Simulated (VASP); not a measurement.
Level of theory: PBEsol GGA, VASP's PBE PAW potentials (set 64) (plane waves; VASP).

The input files of a VASP run:

### KPOINTS
```
Automatic mesh
0
Gamma
10 10 6
0 0 0
```

POSCAR:
```
ZrS2
1
    1.7417875304    -3.0168645557     0.0000000000
    1.7417875304     3.0168645557     0.0000000000
    0.0000000000     0.0000000000     5.2875500184
Zr S
1 2
Direct
  0.0000000000   0.0000000000   0.0000000000
  0.3333330000   0.6666670000   0.2815646040
  0.6666670000   0.3333330000   0.7184353960
```

INCAR:
```
ALGO=Normal
EDIFF=1E-6
EDIFFG=-0.02
ENCUT=500
GGA=PS
IBRION=2
ISIF=3
ISMEAR=1
LASPH=.TRUE.
LCHARG=.FALSE.
LMAXMIX=4
LREAL=.FALSE.
LWAVE=.FALSE.
NELM=100
NSW=40
PREC=Accurate
PSTRESS=200
SIGMA=0.1
SYSTEM=ZrS2
```

POTCAR, in this order: Zr_sv S (PBE.64 set). Program: vasp_std.

Output

File OUTCAR:
```
 ion  position               nearest neighbor table
   1  0.000  0.000  0.000-   2 2.50   3 2.50   3 2.50   2 2.50   3 2.50   2 2.50
   2  0.333  0.667  0.282-   1 2.50   1 2.50   1 2.50
   3  0.667  0.333  0.718-   1 2.50   1 2.50   1 2.50
  LATTYP: Found a hexagonal cell.
 ALAT       =     3.4835751102
 C/A-ratio  =     1.5178515896
 Subroutine PRICEL returns:
 Original cell was already a primitive cell.
 Subroutine GETGRP returns: Found 12 space group operations
The static configuration has the point symmetry D_3d.
The dynamic configuration has the point symmetry D_3d.
 Subroutine INISYM returns: Found 12 space group operations
 Subroutine IBZKPT returns following result:
 Found     72 irreducible k-points:

 Following reciprocal coordinates:
            Coordinates               Weight
  0.000000  0.000000  0.000000      1.000000
  0.100000  0.000000  0.000000      6.000000
  0.200000  0.000000  0.000000      6.000000
  0.300000  0.000000  0.000000      6.000000
  0.400000  0.000000  0.000000      6.000000
  0.500000 -0.000000  0.000000      3.000000
  0.100000  0.100000  0.000000      6.000000
  0.200000  0.100000  0.000000     12.000000
  0.300000  0.100000  0.000000     12.000000
  0.400000  0.100000  0.000000     12.000000
  0.200000  0.200000  0.000000      6.000000
  0.300000  0.200000  0.000000     12.000000
  0.400000  0.200000  0.000000      6.000000
  0.300000  0.300000  0.000000      6.000000
  0.000000  0.000000  0.166667      2.000000
  0.100000  0.000000  0.166667      6.000000
  0.000000  0.100000  0.166667      6.000000
  0.200000  0.000000  0.166667      6.000000
  0.000000  0.200000  0.166667      6.000000
  0.300000  0.000000  0.166667      6.000000
  0.000000  0.300000  0.166667      6.000000
  0.400000  0.000000  0.166667      6.000000
  0.000000  0.400000  0.166667      6.000000
  0.500000 -0.000000  0.166667      6.000000
  0.100000  0.100000  0.166667     12.000000
  0.200000  0.100000  0.166667     12.000000
 -0.100000  0.300000  0.166667     12.000000
  0.300000  0.100000  0.166667     12.000000
 -0.100000  0.400000  0.166667     12.000000
  0.400000  0.100000  0.166667     12.000000
 -0.100000  0.500000  0.166667     12.000000
  0.200000  0.200000  0.166667     12.000000
  0.300000  0.200000  0.166667     12.000000
 -0.200000  0.500000  0.166667     12.000000
  0.400000  0.200000  0.166667     12.000000
  0.300000  0.300000  0.166667     12.000000
  0.000000  0.000000  0.333333      2.000000
  0.100000  0.000000  0.333333      6.000000
  0.000000  0.100000  0.333333      6.000000
  0.200000  0.000000  0.333333      6.000000
   k-points           NKPTS =     72   k-points in BZ     NKDIM =     72   number of bands    NBANDS=     16
   number of dos      NEDOS =    301   number of ions     NIONS =      3
   total plane-waves  NPLWV =  31360
   dimension x,y,z NGX =    28 NGY =   28 NGZ =   40
   dimension x,y,z NGXF=    56 NGYF=   56 NGZF=   80
   ions per type =               1   2
   PREC   = accura    normal or accurate (medium, high low for compatibility)
   ISTART =      0    job   : 0-new  1-cont  2-samecut
   ICHARG =      2    charge: 1-file 2-atom 10-const
   ISPIN  =      1    spin polarized calculation?
   LNONCOLLINEAR =      F non collinear calculations
   LSORBIT =      F    spin-orbit coupling
   INIWAV =      1    electr: 0-lowe 1-rand  2-diag
   ENCUT  =  500.0 eV  36.75 Ry    6.06 a.u.   6.35  6.35  9.64*2*pi/ulx,y,z
   NELM   =    100;   NELMIN=  2; NELMDL= -5     # of ELM steps
   EDIFF  = 0.1E-05   stopping-criterion for ELM
   LREAL  =      F    real-space projection
...
```

### OSZICAR
```
       N       E                     dE             d eps       ncg     rms          rms(c)
DAV:   1     0.168795134718E+03    0.16880E+03   -0.12422E+04  2304   0.138E+03
DAV:   2    -0.148957877867E+02   -0.18369E+03   -0.18150E+03  3008   0.323E+02
DAV:   3    -0.237091880569E+02   -0.88134E+01   -0.87143E+01  4032   0.649E+01
DAV:   4    -0.238693673041E+02   -0.16018E+00   -0.16016E+00  3160   0.820E+00
DAV:   5    -0.238728003721E+02   -0.34331E-02   -0.34330E-02  3704   0.985E-01    0.208E+01
DAV:   6    -0.223782891773E+02    0.14945E+01   -0.63678E+00  2792   0.147E+01    0.101E+01
DAV:   7    -0.222884378086E+02    0.89851E-01   -0.72625E-01  3200   0.501E+00    0.377E+00
DAV:   8    -0.222930117911E+02   -0.45740E-02   -0.97755E-02  3200   0.199E+00    0.118E+00
DAV:   9    -0.222911756655E+02    0.18361E-02   -0.13455E-02  3080   0.876E-01    0.411E-01
DAV:  10    -0.222912426556E+02   -0.66990E-04   -0.12712E-03  3384   0.290E-01    0.964E-02
DAV:  11    -0.222912355424E+02    0.71132E-05   -0.94181E-05  3192   0.614E-02    0.380E-02
DAV:  12    -0.222912414565E+02   -0.59141E-05   -0.15584E-05  3192   0.376E-02    0.135E-02
DAV:  13    -0.222912410147E+02    0.44177E-06   -0.61898E-07  1992   0.688E-03
   1 F= -.15354509E+02 E0= -.15354561E+02  d E =-.153545E+02
       N       E                     dE             d eps       ncg     rms          rms(c)
DAV:   1    -0.246391530921E+02   -0.23479E+01   -0.12590E+02  2464   0.107E+02    0.290E+01
DAV:   2    -0.214767534005E+02    0.31624E+01   -0.61805E+00  2400   0.252E+01    0.853E+00
DAV:   3    -0.207942824738E+02    0.68247E+00   -0.40957E+00  3304   0.147E+01    0.372E+00
DAV:   4    -0.208583218044E+02   -0.64039E-01   -0.23679E-01  2928   0.312E+00    0.196E+00
DAV:   5    -0.208888555741E+02   -0.30534E-01   -0.62525E-02  3840   0.139E+00    0.100E+00
DAV:   6    -0.209036174823E+02   -0.14762E-01   -0.40543E-02  3944   0.121E+00    0.200E-01
DAV:   7    -0.209038438277E+02   -0.22635E-03   -0.97148E-04  2848   0.292E-01    0.578E-02
DAV:   8    -0.209038020366E+02    0.41791E-04   -0.38904E-05  3040   0.609E-02    0.254E-02
DAV:   9    -0.209038005585E+02    0.14781E-05   -0.14614E-05  3392   0.322E-02    0.685E-03
DAV:  10    -0.209038006752E+02   -0.11665E-06   -0.12855E-06  1808   0.870E-03
   2 F= -.15068054E+02 E0= -.15068054E+02  d E =0.286456E+00
       N       E                     dE             d eps       ncg     rms          rms(c)
DAV:   1    -0.232726530126E+02   -0.23689E+01   -0.49737E+01  2672   0.711E+01    0.161E+01
DAV:   2    -0.223657489524E+02    0.90690E+00   -0.44773E+00  3120   0.196E+01    0.615E+00
DAV:   3    -0.219549970684E+02    0.41075E+00   -0.15483E+00  3392   0.941E+00    0.159E+00
DAV:   4    -0.219802006592E+02   -0.25204E-01   -0.90102E-02  2936   0.180E+00    0.918E-01
DAV:   5    -0.219992697544E+02   -0.19069E-01   -0.45615E-02  3968   0.101E+00    0.393E-01
DAV:   6    -0.220020653797E+02   -0.27956E-02   -0.47621E-03  3824   0.438E-01    0.183E-01
DAV:   7    -0.220023318445E+02   -0.26646E-03   -0.58408E-04  3784   0.200E-01    0.478E-02
DAV:   8    -0.220023165269E+02    0.15318E-04   -0.44754E-05  2784   0.617E-02    0.190E-02
DAV:   9    -0.220023228083E+02   -0.62814E-05   -0.11381E-05  3416   0.251E-02    0.561E-03
DAV:  10    -0.220023219533E+02    0.85499E-06   -0.96624E-07  1384   0.108E-02
   3 F= -.15462224E+02 E0= -.15462192E+02  d E =-.107714E+00
       N       E                     dE             d eps       ncg     rms          rms(c)
DAV:   1    -0.219901656210E+02    0.12157E-01   -0.15427E-02  2616   0.120E+00    0.283E-01
DAV:   2    -0.219898124694E+02    0.35315E-03   -0.10684E-03  2560   0.327E-01    0.916E-02
DAV:   3    -0.219897100355E+02    0.10243E-03   -0.42996E-04  3400   0.157E-01    0.334E-02
DAV:   4    -0.219897200003E+02   -0.99647E-05   -0.27346E-05  2968   0.339E-02    0.172E-02
DAV:   5    -0.219897282565E+02   -0.82562E-05   -0.16579E-05  3688   0.211E-02    0.609E-03
DAV:   6    -0.219897296857E+02   -0.14292E-05   -0.75574E-07  1408   0.734E-03    0.139E-03
DAV:   7    -0.219897298513E+02   -0.16566E-06   -0.24200E-07  1184   0.376E-03
   4 F= -.15462363E+02 E0= -.15462332E+02  d E =-.107853E+00
       N       E                     dE             d eps       ncg     rms          rms(c)
DAV:   1    -0.219503507401E+02    0.39379E-01   -0.37411E+00  2304   0.141E+01    0.150E+00
DAV:   2    -0.219350002107E+02    0.15351E-01   -0.19516E-01  3048   0.368E+00    0.719E-01
DAV:   3    -0.219271171226E+02    0.78831E-02   -0.23409E-02  3488   0.119E+00    0.434E-01
DAV:   4    -0.219269683190E+02    0.14880E-03   -0.35707E-03  3504   0.360E-01    0.253E-01
DAV:   5    -0.219271203076E+02   -0.15199E-03   -0.11774E-03  3608   0.215E-01    0.173E-01
DAV:   6    -0.219272902798E+02   -0.16997E-03   -0.42540E-04  3760   0.118E-01    0.214E-02
DAV:   7    -0.219273014041E+02   -0.11124E-04   -0.34826E-05  3656   0.407E-02    0.762E-03
DAV:   8    -0.219273019929E+02   -0.58876E-06   -0.29702E-06  2576   0.141E-02
   5 F= -.15505644E+02 E0= -.15505788E+02  d E =-.432814E-01
       N       E                     dE             d eps       ncg     rms          rms(c)
DAV:   1    -0.218613183885E+02    0.65983E-01   -0.35883E+00  2304   0.139E+01    0.147E+00
DAV:   2    -0.218468820586E+02    0.14436E-01   -0.18864E-01  3056   0.362E+00    0.723E-01
DAV:   3    -0.218393103915E+02    0.75717E-02   -0.22211E-02  3496   0.116E+00    0.432E-01
DAV:   4    -0.218391471358E+02    0.16326E-03   -0.36872E-03  3512   0.358E-01    0.247E-01
DAV:   5    -0.218392867674E+02   -0.13963E-03   -0.11543E-03  3632   0.213E-01    0.173E-01
DAV:   6    -0.218394542028E+02   -0.16744E-03   -0.44015E-04  3736   0.118E-01    0.224E-02
DAV:   7    -0.218394657729E+02   -0.11570E-04   -0.33761E-05  3632   0.402E-02    0.725E-03
DAV:   8    -0.218394661829E+02   -0.41003E-06   -0.26206E-06  2656   0.127E-02
   6 F= -.15519998E+02 E0= -.15520124E+02  d E =-.576355E-01
```

**OUTCAR**
```
------------------------ aborting loop because EDIFF is reached ----------------------------------------
  FORCE on cell =-STRESS in cart. coord.  units (eV):
  Direction    XX          YY          ZZ          XY          YZ          ZX
  --------------------------------------------------------------------------------------
  Total        6.3356896      6.3356899      6.3780441     -0.0000000      0.0000000      0.0000000
  in kB      200.5133897    200.5134006    201.8538347     -0.0000000      0.0000000      0.0000000
  external PRESSURE =       0.9602083 kB  Pullay stress =     200.0000000 kB
  volume of cell :       50.62
      direct lattice vectors                 reciprocal lattice vectors
     1.683455689 -2.915830865  0.000000000     0.297008114 -0.171477710 -0.000000000
     1.683455689  2.915830865  0.000000000     0.297008114  0.171477710  0.000000000
     0.000000000 -0.000000000  5.156643165    -0.000000000 -0.000000000  0.193924607
 POSITION                                       TOTAL-FORCE (eV/Angst)
 -----------------------------------------------------------------------------------
      0.00000     -0.00000      5.15664         0.000000     -0.000000      0.000000
      1.68346      0.97195      1.51919        -0.000000      0.000000      0.006360
      1.68346     -0.97195      3.63746         0.000000     -0.000000     -0.006360
 -----------------------------------------------------------------------------------
    total drift:                                0.000000     -0.000000      0.000000
  FREE ENERGIE OF THE ION-ELECTRON SYSTEM (eV)
  ---------------------------------------------------
  free  energy   TOTEN  =       -21.8394661829 eV

  energy  without entropy=      -21.8398444993  energy(sigma->0) =      -21.83959229
  enthalpy is  TOTEN    =       -15.5199983577 eV   P V=        6.3194678252

 reached required accuracy - stopping structural energy minimisation
```
(Selected blocks of OUTCAR.)

File CONTCAR:
```
ZrS2
   1.00000000000000
     1.6834556891478594   -2.9158308650705989    0.0000000000000000
     1.6834556891478594    2.9158308650705989    0.0000000000000000
     0.0000000000000000   -0.0000000000000000    5.1566431647355255
  Zr              S
     1     2
Direct
     0.0000000000000000    0.0000000000000000    1.0000000000000000
     0.3333330000000032    0.6666669999999968    0.2946078140027450
     0.6666669999999968    0.3333330000000032    0.7053921859972548
```

Energy and stress use the plane-wave basis of the starting cell. Without a dispersion term in the relaxation, distances and binding between the weakly bound layers, chains or molecules are unreliable, and so is what depends on them.

The compound is ZrS2 in the 1T layered structure. This run relaxes it under an external pressure of 20 GPa. Symmetry was kept, so distortions that lower it aren't found.
